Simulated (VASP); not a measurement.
Calculation: PBE GGA with D3 dispersion (Becke-Johnson damping), VASP's PBE PAW potentials (set 64) (plane waves; VASP).

Input for VASP

File KPOINTS:
```
Automatic mesh
0
Gamma
4 4 1
0 0 0
```

POSCAR:
```
MoTe2 on Pd
1.0
  7.0400000000   0.0000000000   0.0000000000
 -3.5200000000   6.0968190000   0.0000000000
  0.0000000000   0.0000000000  28.2393580000
Pd Te Mo
28 8 4
Cart
  0.0000000000   0.0000000000   7.3825025372
  0.5033686983   1.4482906466   9.7498466628
  1.5112083353   0.2962177555  12.1024712517
  0.0000000000   0.0000000000  14.4513213737
 -0.5033903604   2.6125657606   7.3804230643
 -0.0000035200   4.0645480323   9.7372778470
  0.9986798033   2.9020051233  12.0828628440
 -0.5189525739   2.6229594432  14.4676859207
 -1.0057565605   5.2264849711   7.3804230643
  3.0166404298   0.5806477377   9.7557675497
  0.5074500045   5.5106985405  12.0828628440
 -0.9889742614   5.2347654024  14.4676859207
  2.0130684372   1.7420707323   7.3805169884
  2.5145354636   3.1940078174   9.7557675497
  3.5200035200   2.0322709677  12.1011186373
  2.0078827190   1.7543919499  14.4812762134
  1.5091469209   4.3545872684   7.3804230643
  2.0140591912   5.8086037681   9.7498466628
  3.0209279278   4.6399652797  12.1024712517
  1.5079268343   4.3359131550  14.4676859207
  4.5247883109   0.8723330851   7.3805169884
  5.0288241066   2.3221634449   9.7557675497
  6.0278637380   1.1606359642  12.1024712517
  4.5167106832   0.8616815118  14.4812762134
  4.0221432518   3.4824151826   7.3805169884
 -2.5174278895   4.9367435853   9.7498466628
 -1.5061298078   3.7809343361  12.0828628440
  4.0354065988   3.4807455377  14.4812762134
  1.7660474600   3.0420184778  20.6176765441
  1.7561752993   3.0371667505  16.9825167155
  3.5225110578   0.0084327646  20.6176765441
  3.5316488567   0.0023090867  16.9825167155
  5.2714414833   3.0463677570  20.6176765441
  5.2721758440   3.0573431628  16.9825167155
  0.0000000000   0.0000000000  20.5969888112
  0.0000000000   0.0000000000  17.0530184161
  3.5200035200   2.0322709677  18.8014056229
  1.7290105656   5.0600893505  18.8210083940
 -0.0023324330   2.0694072129  18.8210083940
 -1.7266675726   5.0641353398  18.8210083940
```

**INCAR**
```
ALGO = Normal
DIPOL = 0.5 0.5 0.5
EDIFF = 1E-6
ENCUT = 350
GGA = PE
IDIPOL = 3
ISMEAR = 1
IVDW = 12
LASPH = .TRUE.
LCHARG = .FALSE.
LDIPOL = .TRUE.
LMAXMIX = 4
LORBIT = 11
LREAL = Auto
LVHAR = .TRUE.
LWAVE = .FALSE.
NELM = 100
NELMIN = 4
PREC = Normal
SIGMA = 0.1
SYMPREC = 1E-4
SYSTEM = MoTe2 on Pd
```

POTCAR, in this order: Pd Te Mo (PBE.64 set). Program: vasp_std. Read from the step before: WAVECAR.

The resulting files:

**OSZICAR**
```
       N       E                     dE             d eps       ncg     rms          rms(c)
DAV:   1    -0.211832162246E+03   -0.21183E+03   -0.56981E-03  2301   0.329E-01    0.566E-01
DAV:   2    -0.212855178094E+03   -0.10230E+01   -0.14974E+00  2812   0.589E+00    0.102E+01
DAV:   3    -0.211824821686E+03    0.10304E+01   -0.15102E+00  2832   0.535E+00    0.539E-01
DAV:   4    -0.211829138081E+03   -0.43164E-02   -0.21534E-02  1976   0.491E-01    0.270E-01
DAV:   5    -0.211829520494E+03   -0.38241E-03   -0.25867E-03  1912   0.218E-01    0.223E-01
DAV:   6    -0.211829049578E+03    0.47092E-03   -0.11828E-03  1952   0.164E-01    0.984E-02
DAV:   7    -0.211829037619E+03    0.11960E-04   -0.35035E-04  1885   0.795E-02    0.702E-02
DAV:   8    -0.211829034226E+03    0.33926E-05   -0.25929E-04  2096   0.668E-02    0.460E-02
DAV:   9    -0.211829026426E+03    0.77997E-05   -0.32366E-05  1888   0.289E-02    0.269E-02
DAV:  10    -0.211829028494E+03   -0.20675E-05   -0.51359E-06  1544   0.130E-02    0.265E-02
DAV:  11    -0.211829023818E+03    0.46760E-05   -0.10135E-05  1320   0.165E-02    0.103E-02
DAV:  12    -0.211829023442E+03    0.37558E-06   -0.25008E-06  1192   0.871E-03
   1 F= -.23433528E+03 E0= -.23434031E+03  d E =0.150789E-01
```

### OUTCAR
```
------------------------ aborting loop because EDIFF is reached ----------------------------------------
 Edisp (eV)  -22.50626
  FORCE on cell =-STRESS in cart. coord.  units (eV):
  Direction    XX          YY          ZZ          XY          YZ          ZX
  --------------------------------------------------------------------------------------
  Total      14.86791    14.86791   -14.35987     0.00000     0.00000     0.00000
  in kB      19.65304    19.65304   -18.98150     0.00000     0.00000     0.00000
  external pressure =        6.77 kB  Pullay stress =        0.00 kB
  volume of cell :     1212.08
      direct lattice vectors                 reciprocal lattice vectors
     7.040000000  0.000000000  0.000000000     0.142045455  0.082009979  0.000000000
    -3.520000000  6.096819000  0.000000000     0.000000000  0.164019959  0.000000000
     0.000000000  0.000000000 28.239358000     0.000000000  0.000000000  0.035411570
 POSITION                                       TOTAL-FORCE (eV/Angst)
 -----------------------------------------------------------------------------------
      0.00000      0.00000      7.38250         0.000000     -0.000000      0.132913
      0.50337      1.44829      9.74985         0.006822      0.014407     -0.007420
      1.51121      0.29622     12.10247        -0.033518     -0.005618      0.008891
      0.00000      0.00000     14.45132         0.000000      0.000000      0.024626
     -0.50339      2.61257      7.38042         0.000070      0.002260      0.125711
     -0.00000      4.06455      9.73728         0.000000      0.000000      0.015149
      0.99868      2.90201     12.08286        -0.010250     -0.011980      0.031133
     -0.51895      2.62296     14.46769        -0.042026     -0.065227      0.062715
     -1.00576      5.22648      7.38042         0.001922     -0.001190      0.125711
      3.01664      0.58065      9.75577         0.005538     -0.006180     -0.002317
      0.50745      5.51070     12.08286         0.015500     -0.002887      0.031133
     -0.98897      5.23477     14.46769        -0.035476      0.069009      0.062715
      2.01307      1.74207      7.38052        -0.004033      0.000159      0.143863
      2.51454      3.19401      9.75577        -0.008121     -0.001706     -0.002317
      3.52000      2.03227     12.10112         0.000000      0.000000      0.020152
      2.00788      1.75439     14.48128        -0.053711     -0.027371      0.064582
      1.50915      4.35459      7.38042        -0.001992     -0.001069      0.125711
      2.01406      5.80860      9.74985        -0.015888     -0.001296     -0.007420
      3.02093      4.63997     12.10247         0.011894      0.031836      0.008891
      1.50793      4.33591     14.46769         0.077502     -0.003782      0.062715
      4.52479      0.87233      7.38052         0.001879     -0.003572      0.143863
      5.02882      2.32216      9.75577         0.002583      0.007886     -0.002317
      6.02786      1.16064     12.10247         0.021624     -0.026218      0.008891
      4.51671      0.86168     14.48128         0.050559     -0.032830      0.064582
      4.02214      3.48242      7.38052         0.002154      0.003414      0.143863
     -2.51743      4.93674      9.74985         0.009066     -0.013112     -0.007420
     -1.50613      3.78093     12.08286        -0.005250      0.014867      0.031133
      4.03541      3.48075     14.48128         0.003152      0.060200      0.064582
      1.76605      3.04202     20.61768        -0.010543      0.003078      0.128390
      1.75618      3.03717     16.98252        -0.005141      0.023846     -0.316695
      3.52251      0.00843     20.61768         0.002606     -0.010670      0.128390
      3.53165      0.00231     16.98252        -0.018081     -0.016376     -0.316695
      5.27144      3.04637     20.61768         0.007937      0.007592      0.128390
      5.27218      3.05734     16.98252         0.023222     -0.007470     -0.316695
      0.00000      0.00000     20.59699         0.000000      0.000000     -0.037696
      0.00000      0.00000     17.05302         0.000000      0.000000      0.129464
      3.52000      2.03227     18.80141         0.000000      0.000000     -0.077388
      1.72901      5.06009     18.82101         0.209766      0.117279     -0.307928
     -0.00233      2.06941     18.82101        -0.003316     -0.240302     -0.307928
     -1.72667      5.06414     18.82101        -0.206449      0.123023     -0.307928
 -----------------------------------------------------------------------------------
    total drift:                               -0.000590      0.000367     -0.020039
  FREE ENERGIE OF THE ION-ELECTRON SYSTEM (eV)
  ---------------------------------------------------
  free  energy   TOTEN  =      -234.3352821652 eV

  energy  without entropy=     -234.3503610709  energy(sigma->0) =     -234.34030847

 total charge

# of ion       s       p       d       tot
------------------------------------------
    1        0.496   0.392   8.507   9.395
    2        0.497   0.501   8.486   9.485
    3        0.507   0.501   8.488   9.496
    4        0.503   0.515   8.530   9.548
    5        0.494   0.391   8.510   9.395
    6        0.498   0.502   8.487   9.486
    7        0.504   0.500   8.491   9.495
    8        0.486   0.459   8.554   9.499
    9        0.494   0.391   8.510   9.395
   10        0.497   0.500   8.486   9.484
   11        0.504   0.500   8.491   9.495
   12        0.486   0.459   8.554   9.499
   13        0.494   0.391   8.509   9.395
   14        0.497   0.500   8.486   9.484
   15        0.503   0.498   8.493   9.493
   16        0.485   0.461   8.553   9.498
   17        0.494   0.391   8.510   9.395
   18        0.497   0.501   8.486   9.485
   19        0.507   0.501   8.488   9.496
   20        0.486   0.459   8.554   9.499
   21        0.494   0.391   8.509   9.395
   22        0.497   0.500   8.486   9.484
   23        0.507   0.501   8.488   9.496
   24        0.485   0.461   8.553   9.498
   25        0.494   0.391   8.509   9.395
   26        0.497   0.501   8.486   9.485
   27        0.504   0.500   8.491   9.495
   28        0.485   0.461   8.553   9.498
   29        1.384   1.984   0.063   3.430
   30        1.372   1.927   0.098   3.398
   31        1.384   1.984   0.063   3.430
   32        1.372   1.927   0.098   3.398
   33        1.384   1.984   0.063   3.430
   34        1.372   1.927   0.098   3.398
   35        1.384   1.975   0.061   3.420
   36        1.372   1.949   0.094   3.414
   37        0.355   0.430   4.400   5.185
   38        0.357   0.434   4.404   5.195
   39        0.357   0.434   4.404   5.195
   40        0.357   0.434   4.404   5.195
--------------------------------------------------
tot         26.341  30.408 256.498 313.248
```
(Selected blocks of OUTCAR.)

This is a single-point run: the electrons converged, but the atoms are not at rest, with forces of up to 0.39 eV/Å.

The cell is a stack of two materials, 2H-MoTe2 and fcc Pd, on one in-plane lattice, which holds the Pd compressed in plane.
